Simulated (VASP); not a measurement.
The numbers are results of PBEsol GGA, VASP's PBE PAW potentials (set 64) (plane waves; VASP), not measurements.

The input files of a VASP run:

File POSCAR:
```
Sn
1
    4.5561289732     0.0000000000     0.0000000000
    0.0000000000     4.5561289732     0.0000000000
    0.0000000000     0.0000000000     6.5087433388
Sn
4
Direct
  1.0000000000   1.0000000000   1.0000000000
  0.5000000000   0.0000000000   0.2500000000
  0.5000000000   0.5000000000   0.5000000000
  1.0000000000   0.5000000000   0.7500000000
```

INCAR:
```
ALGO = Normal
EDIFF = 1E-6
EDIFFG = -0.01
ENCUT = 500
GGA = PS
IBRION = 2
ISIF = 3
ISMEAR = 0
LASPH = .TRUE.
LATTICE_CONSTRAINTS = .FALSE. .FALSE. .TRUE.
LCHARG = .FALSE.
LMAXMIX = 4
LREAL = .FALSE.
LWAVE = .FALSE.
NELM = 100
NSW = 30
PREC = Accurate
SIGMA = 0.05
SYSTEM = Sn
```

### KPOINTS
```
Automatic mesh
0
gamma
 5 5 4
```

POTCAR, in this order: Sn_d (PBE.64 set). Program: vasp_std.

Output of the run:

**OSZICAR**
```
       N       E                     dE             d eps       ncg     rms          rms(c)
DAV:   1     0.543022241379E+03    0.54302E+03   -0.28162E+04  1188   0.240E+03
DAV:   2     0.542216552983E+02   -0.48880E+03   -0.48461E+03  1188   0.589E+02
DAV:   3    -0.141377943602E+02   -0.68359E+02   -0.67860E+02  1386   0.203E+02
DAV:   4    -0.169794576158E+02   -0.28417E+01   -0.28363E+01  1344   0.475E+01
DAV:   5    -0.170726942879E+02   -0.93237E-01   -0.93227E-01  1794   0.828E+00    0.472E+00
DAV:   6    -0.169225617949E+02    0.15013E+00   -0.93560E-02  1545   0.343E+00    0.272E+00
DAV:   7    -0.168479066114E+02    0.74655E-01   -0.13997E-01  1294   0.332E+00    0.248E-01
DAV:   8    -0.168503405499E+02   -0.24339E-02   -0.17813E-02  1355   0.145E+00    0.910E-02
DAV:   9    -0.168508790984E+02   -0.53855E-03   -0.98267E-04  1616   0.228E-01    0.334E-02
DAV:  10    -0.168508887850E+02   -0.96867E-05   -0.51549E-05  1582   0.465E-02    0.793E-03
DAV:  11    -0.168508922946E+02   -0.35096E-05   -0.53355E-06  1006   0.117E-02    0.178E-03
DAV:  12    -0.168508925284E+02   -0.23382E-06   -0.63236E-07   911   0.712E-03
   1 F= -.16850893E+02 E0= -.16850593E+02  d E =-.168509E+02
       N       E                     dE             d eps       ncg     rms          rms(c)
DAV:   1    -0.169319365183E+02   -0.81044E-01   -0.20496E+00  1411   0.170E+01    0.157E+00
DAV:   2    -0.168757279101E+02    0.56209E-01   -0.16486E-01  1355   0.589E+00    0.777E-01
DAV:   3    -0.168570752317E+02    0.18653E-01   -0.48737E-02  1557   0.296E+00    0.172E-01
DAV:   4    -0.168563135886E+02    0.76164E-03   -0.65637E-03  1354   0.822E-01    0.398E-02
DAV:   5    -0.168563029499E+02    0.10639E-04   -0.43574E-04  1420   0.199E-01    0.218E-02
DAV:   6    -0.168563034158E+02   -0.46597E-06   -0.46358E-05  1336   0.669E-02    0.898E-03
DAV:   7    -0.168563021099E+02    0.13059E-05   -0.37189E-06  1036   0.181E-02    0.154E-03
DAV:   8    -0.168563022271E+02   -0.11718E-06   -0.57958E-07   617   0.948E-03
   2 F= -.16856302E+02 E0= -.16856020E+02  d E =-.540970E-02
       N       E                     dE             d eps       ncg     rms          rms(c)
DAV:   1    -0.168659696522E+02   -0.96675E-02   -0.24697E-01  1404   0.583E+00    0.548E-01
DAV:   2    -0.168591341479E+02    0.68355E-02   -0.19823E-02  1356   0.207E+00    0.271E-01
DAV:   3    -0.168568715076E+02    0.22626E-02   -0.59281E-03  1565   0.104E+00    0.601E-02
DAV:   4    -0.168567677992E+02    0.10371E-03   -0.79701E-04  1362   0.282E-01    0.139E-02
DAV:   5    -0.168567655767E+02    0.22225E-05   -0.52622E-05  1442   0.690E-02    0.760E-03
DAV:   6    -0.168567653638E+02    0.21288E-06   -0.58702E-06  1196   0.246E-02
   3 F= -.16856765E+02 E0= -.16856482E+02  d E =-.587284E-02
```

**OUTCAR**
```
------------------------ aborting loop because EDIFF is reached ----------------------------------------
  FORCE on cell =-STRESS in cart. coord.  units (eV):
  Direction    XX          YY          ZZ          XY          YZ          ZX
  --------------------------------------------------------------------------------------
  Total        1.1403159      1.1403159      0.0223904      0.0000000      0.0000000      0.0000000
  in kB       13.3408389     13.3408389      0.2619503      0.0000000      0.0000000      0.0000000
  external PRESSURE =       8.9812094 kB  Pullay stress =       0.0000000 kB
  volume of cell :      136.95
      direct lattice vectors                 reciprocal lattice vectors
     4.556128973  0.000000000  0.000000000     0.219484568  0.000000000  0.000000000
     0.000000000  4.556128973  0.000000000     0.000000000  0.219484568  0.000000000
     0.000000000  0.000000000  6.597214692     0.000000000  0.000000000  0.151579120
 POSITION                                       TOTAL-FORCE (eV/Angst)
 -----------------------------------------------------------------------------------
      0.00000      0.00000      0.00000        -0.000000     -0.000000      0.000000
      2.27806      0.00000      1.64930         0.000000      0.000000     -0.000000
      2.27806      2.27806      3.29861        -0.000000     -0.000000     -0.000000
      0.00000      2.27806      4.94791         0.000000      0.000000     -0.000000
 -----------------------------------------------------------------------------------
    total drift:                                0.000000      0.000000      0.000000
  FREE ENERGIE OF THE ION-ELECTRON SYSTEM (eV)
  ---------------------------------------------------
  free  energy   TOTEN  =       -16.8567653638 eV

  energy  without entropy=      -16.8561979052  energy(sigma->0) =      -16.85648163

 reached required accuracy - stopping structural energy minimisation
```
(Selected blocks of OUTCAR.)

**CONTCAR**
```
Sn
   1.00000000000000
     4.5561289731999999    0.0000000000000000    0.0000000000000000
     0.0000000000000000    4.5561289731999999    0.0000000000000000
     0.0000000000000000    0.0000000000000000    6.5972146919308878
  Sn
     4
Direct
     0.0000000000000000    0.0000000000000000    0.0000000000000000
     0.5000000000000000    0.0000000000000000    0.2500000000000000
     0.5000000000000000    0.5000000000000000    0.5000000000000000
     0.0000000000000000    0.5000000000000000    0.7500000000000000
```

The compound is Sn in the diamond structure, grey tin, stable below 13 °C. This cell models a strained film as a bulk crystal without a surface: a and b are held at 4.556 Å and only c relaxes. The 5×5×4 mesh is coarse for this gapless crystal and doesn't keep the cubic symmetry of the unstrained one, so the stress and the relaxed c are rough. Symmetry was kept, so distortions that lower it aren't found.
